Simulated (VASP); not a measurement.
Output of a VASP run:

OSZICAR:
```
...
DAV:   4    -0.418874410440E+01   -0.13653E-01   -0.13652E-01  1820   0.331E+00
DAV:   5    -0.418885584939E+01   -0.11174E-03   -0.11175E-03  1784   0.288E-01    0.897E+00
DAV:   6    -0.408191242300E+01    0.10694E+00   -0.18773E-01  1640   0.335E+00    0.543E+00
DAV:   7    -0.407345989497E+01    0.84525E-02   -0.10145E-01  1760   0.211E+00    0.116E+00
DAV:   8    -0.407185045656E+01    0.16094E-02   -0.15541E-02  1616   0.108E+00    0.113E-01
DAV:   9    -0.407187541303E+01   -0.24956E-04   -0.83176E-04  1724   0.255E-01    0.581E-02
DAV:  10    -0.407189302966E+01   -0.17617E-04   -0.12619E-04  1750   0.948E-02    0.142E-02
DAV:  11    -0.407189074876E+01    0.22809E-05   -0.35992E-05  1658   0.561E-02    0.780E-03
DAV:  12    -0.407189043541E+01    0.31335E-06   -0.26762E-06  1602   0.152E-02
   1 F= 0.76465792E+01 E0= 0.76465600E+01  d E =0.764658E+01
       N       E                     dE             d eps       ncg     rms          rms(c)
DAV:   1    -0.153497330558E+02   -0.11278E+02   -0.26241E+02  1586   0.151E+02    0.304E+01
DAV:   2    -0.206551158225E+01    0.13284E+02   -0.32350E+01  1574   0.702E+01    0.839E+00
DAV:   3    -0.403316495799E+00    0.16622E+01   -0.33438E+00  1694   0.200E+01    0.349E+00
DAV:   4    -0.333983049081E+00    0.69333E-01   -0.33706E-01  1736   0.522E+00    0.188E+00
DAV:   5    -0.343228575201E+00   -0.92455E-02   -0.23738E-02  1790   0.134E+00    0.756E-01
DAV:   6    -0.346509715316E+00   -0.32811E-02   -0.52693E-03  1754   0.869E-01    0.237E-01
DAV:   7    -0.346529738446E+00   -0.20023E-04   -0.61136E-04  1766   0.254E-01    0.568E-02
DAV:   8    -0.346521507684E+00    0.82308E-05   -0.23753E-05  1712   0.456E-02    0.210E-02
DAV:   9    -0.346523849017E+00   -0.23413E-05   -0.38233E-06  1616   0.260E-02    0.353E-03
DAV:  10    -0.346523891725E+00   -0.42708E-07   -0.95611E-07   832   0.112E-02
   2 F= 0.84179672E+01 E0= 0.84178990E+01  d E =0.771388E+00
       N       E                     dE             d eps       ncg     rms          rms(c)
DAV:   1    -0.969384376629E+01   -0.93473E+01   -0.13091E+02  1586   0.128E+02    0.146E+01
DAV:   2    -0.437788634921E+01    0.53160E+01   -0.82964E+00  1568   0.294E+01    0.806E+00
DAV:   3    -0.331825718411E+01    0.10596E+01   -0.29638E+00  1580   0.169E+01    0.694E+00
DAV:   4    -0.328344915132E+01    0.34808E-01   -0.90220E-02  1688   0.263E+00    0.170E+00
DAV:   5    -0.327760134091E+01    0.58478E-02   -0.24803E-02  1688   0.181E+00    0.236E-01
DAV:   6    -0.327755268925E+01    0.48652E-04   -0.12990E-03  1634   0.303E-01    0.104E-01
DAV:   7    -0.327757596471E+01   -0.23275E-04   -0.65098E-05  1712   0.676E-02    0.444E-02
DAV:   8    -0.327757232158E+01    0.36431E-05   -0.57438E-05  1580   0.890E-02    0.304E-02
DAV:   9    -0.327757142075E+01    0.90083E-06   -0.96781E-06  1616   0.374E-02
   3 F= 0.74647480E+01 E0= 0.74648909E+01  d E =-.181831E+00
       N       E                     dE             d eps       ncg     rms          rms(c)
DAV:   1    -0.323925639264E+01    0.38316E-01   -0.47460E-02  1586   0.217E+00    0.283E-01
DAV:   2    -0.323719152822E+01    0.20649E-02   -0.37294E-03  1568   0.653E-01    0.124E-01
DAV:   3    -0.323683554378E+01    0.35598E-03   -0.12248E-03  1574   0.356E-01    0.868E-02
DAV:   4    -0.323683567125E+01   -0.12747E-06   -0.41839E-05  1676   0.566E-02    0.186E-02
DAV:   5    -0.323683598279E+01   -0.31154E-06   -0.72810E-06  1622   0.324E-02
   4 F= 0.74643124E+01 E0= 0.74644321E+01  d E =-.182267E+00
```

**OUTCAR**
```
------------------------ aborting loop because EDIFF is reached ----------------------------------------
  FORCE on cell =-STRESS in cart. coord.  units (eV):
  Direction    XX          YY          ZZ          XY          YZ          ZX
  --------------------------------------------------------------------------------------
  Total       10.6874221     10.6874221     10.6874221      0.0000000      0.0000000     -0.0000000
  in kB      449.4227898    449.4227898    449.4227898      0.0000000      0.0000000     -0.0000000
  external PRESSURE =      -0.5772102 kB  Pullay stress =     450.0000000 kB
  volume of cell :       38.10
      direct lattice vectors                 reciprocal lattice vectors
     3.364930907 -0.000000000  0.000000000     0.297182922  0.000000000  0.000000000
    -0.000000000  3.364930907  0.000000000     0.000000000  0.297182922 -0.000000000
    -0.000000000  0.000000000  3.364930907    -0.000000000 -0.000000000  0.297182922
  FREE ENERGIE OF THE ION-ELECTRON SYSTEM (eV)
  ---------------------------------------------------
  free  energy   TOTEN  =        -3.2368359828 eV

  energy  without entropy=       -3.2364766659  energy(sigma->0) =       -3.23671621
  enthalpy is  TOTEN    =         7.4643123700 eV   P V=       10.7011483528

 reached required accuracy - stopping structural energy minimisation
```
(Selected blocks of OUTCAR.)

File POSCAR:
```
TlBr
1
    3.4683505782     0.0000000000    -0.0000000000
   -0.0000000000     3.4683505782    -0.0000000000
    0.0000000000     0.0000000000     3.4683505782
Tl Br
1 1
Direct
  0.0000000000   0.0000000000   0.0000000000
  0.5000000000   0.5000000000   0.5000000000
```

### Question
Reconstruct the remaining input files.

### Answer
This is not unique; one that fits is the input of the run itself, PBE GGA, plane waves, VASP's PBE PAW potentials (set 64).

### INCAR
```
! general
SYSTEM   =  TlBr
PREC     =  Accurate
ENCUT    =  500   ! plane-wave cut-off (eV)
LREAL    =  .False.   ! projection in real space or not
LASPH    =  .True.

! electronic loop
EDIFF    =  1E-6
NELM     =  100   ! most electronic steps
ALGO     =  Normal   ! blocked Davidson
LMAXMIX  =  4

! smearing
ISMEAR   =  1
SIGMA    =  0.1

! functional
GGA      =  PE

! ions
IBRION   =  2   ! conjugate gradients
NSW      =  40   ! most ionic steps
ISIF     =  3   ! ions, shape and volume
EDIFFG   =  -0.02
PSTRESS  =  450

! output
LWAVE    =  .False.
LCHARG   =  .False.
```

KPOINTS:
```
Automatic
0
G
 11 11 11
0 0 0
```

POTCAR, in this order: Tl_d Br (PBE.64 set). Program: vasp_std.

Energy and stress use the plane-wave basis of the starting cell.

The compound is TlBr in the CsCl type structure. This run relaxes it under an external pressure of 45 GPa. Symmetry was kept, so distortions that lower it aren't found.
